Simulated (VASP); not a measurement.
Method: PBEsol GGA, VASP's PBE PAW potentials (set 64) (plane waves; VASP).

A VASP calculation is set up with these files.

INCAR:
```
ICHARG = 11
ENCUT = 400
EDIFF = 1E-7
SIGMA = 0.05   ! width (eV)
NELM = 100   ! most electronic steps
LWAVE = .False.
LASPH = .True.
LCHARG = .False.
PREC = Accurate
LREAL = .False.   ! projection in real space or not
GGA = PS   ! PBEsol
ALGO = Normal   ! blocked Davidson
LORBIT = 11   ! lm-projected
LMAXMIX = 6   ! l cut-off of mixed one-centre charges
ISMEAR = 0
SYSTEM = Ir2Rh2
```

File POSCAR:
```
Ir2Rh2
7.6071780
  0.0000000000   0.2501325700   0.2501325700
  0.2501325700   0.0000000000   0.2501325700
  0.9999999940   0.9999999940   0.0005302859
Rh Ir
2 2
direct
  0.9997229153   0.9997229153   0.0002078135
  0.0002770847   0.0002770847   0.2497921865
  0.0006676444   0.0006676444   0.4994992667
  0.9993323556   0.9993323556   0.7505007333
```

KPOINTS:
```
k-points along high-symmetry lines
12
Line-mode
Reciprocal
  0.000000   0.000000   0.000000 ! GAMMA
  0.000000   0.000000  -0.500000 ! T

  0.000000   0.000000  -0.500000 ! T
 -0.328125   0.328125  -0.500000 ! H_2

 -0.343750   0.328125  -0.187500 ! H_0
  0.000000   0.500000   0.500000 ! L

  0.000000   0.500000   0.500000 ! L
  0.000000   0.000000   0.000000 ! GAMMA

  0.000000   0.000000   0.000000 ! GAMMA
 -0.335938   0.335938   0.000000 ! S_0

 -0.335937   0.328125  -0.343750 ! S_2
 -0.500000   0.000000  -1.000000 ! F

 -0.500000   0.000000  -1.000000 ! F
  0.000000   0.000000   0.000000 ! GAMMA
```

POTCAR, in this order: Rh_pv Ir (PBE.64 set). Program: vasp_std. Read from the step before: CHGCAR.

What VASP printed:

### OSZICAR
```
       N       E                     dE             d eps       ncg     rms          rms(c)
DAV:   1     0.488784461468E+03    0.48878E+03   -0.23590E+04  5336   0.154E+03
DAV:   2    -0.135072651722E+02   -0.50229E+03   -0.48615E+03  4840   0.515E+02
DAV:   3    -0.370977094807E+02   -0.23590E+02   -0.22119E+02  5876   0.112E+02
DAV:   4    -0.385647880150E+02   -0.14671E+01   -0.12630E+01  5820   0.206E+01
DAV:   5    -0.386490361669E+02   -0.84248E-01   -0.80178E-01  5804   0.426E+00
DAV:   6    -0.386544600735E+02   -0.54239E-02   -0.54208E-02  6316   0.791E-01
DAV:   7    -0.386547669660E+02   -0.30689E-03   -0.30686E-03  6308   0.124E-01
DAV:   8    -0.386547886246E+02   -0.21659E-04   -0.21657E-04  5804   0.223E-02
DAV:   9    -0.386547909574E+02   -0.23328E-05   -0.23327E-05  3840   0.482E-03
DAV:  10    -0.386547913362E+02   -0.37882E-06   -0.37916E-06  3196   0.141E-03
DAV:  11    -0.386547913721E+02   -0.35872E-07   -0.36911E-07  2960   0.592E-04
   1 F= -.38654791E+02 E0= -.38651879E+02  d E =-.582504E-02
```

**OUTCAR**
```
 val. band max:       11.0342639226   @ k =  -0.1491   0.1491  -0.5000

 cond. band min:      11.0512830646   @ k =   0.0000   0.3182   0.3182



 k-point     1 :       0.0000    0.0000    0.0000
  band No.  band energies     occupation
      1     -35.7743      2.00000
      2     -35.4043      2.00000
      3     -35.2641      2.00000
      4     -35.2641      2.00000
      5     -35.2128      2.00000
      6     -35.2128      2.00000
      7       0.7525      2.00000
      8       2.6572      2.00000
      9       4.1498      2.00000
     10       4.7270      2.00000
     11       7.1067      2.00000
     12       7.3229      2.00000
     13       7.3731      2.00000
     14       7.3731      2.00000
     15       7.4859      2.00000
     16       7.4859      2.00000
     17       7.8524      2.00000
     18       8.2092      2.00000
     19       8.2092      2.00000
     20       8.2420      2.00000
     21       8.2420      2.00000
     22      10.1148      2.00000
     23      10.1148      2.00000
     24      10.2698      2.00000
     25      10.2698      2.00000
     26      10.2852      2.00000
     27      10.2852      2.00000
     28      11.1458      0.00673

 k-point     2 :       0.0000    0.0000   -0.0455
  band No.  band energies     occupation
      1     -35.7743      2.00000
      2     -35.4043      2.00000
      3     -35.2641      2.00000
      4     -35.2641      2.00000
      5     -35.2128      2.00000
      6     -35.2128      2.00000
      7       0.7548      2.00000
      8       2.6528      2.00000
      9       4.1428      2.00000
     10       4.7311      2.00000
     11       7.0980      2.00000
     12       7.3485      2.00000
     13       7.3738      2.00000
     14       7.3738      2.00000
     15       7.4872      2.00000
     16       7.4872      2.00000
     17       7.8537      2.00000
     18       8.2036      2.00000
     19       8.2036      2.00000
     20       8.2445      2.00000
     21       8.2445      2.00000
...
```

The density is held fixed in this step, so its total energy and stress have no physical meaning. Unless said otherwise, spin-orbit coupling is left out, though it shifts the bands of the heavy elements here.

The structure was generated: Ir2Rh2 was put into an ordered model structure (R-3m), which need not be its known phase. It was relaxed first. VASP warned that the highest band is occupied, so more bands are needed. The alloy is a metal: the valence and conduction band edges printed above are only the levels just below and above the Fermi level on this path, not the edges of a gap.
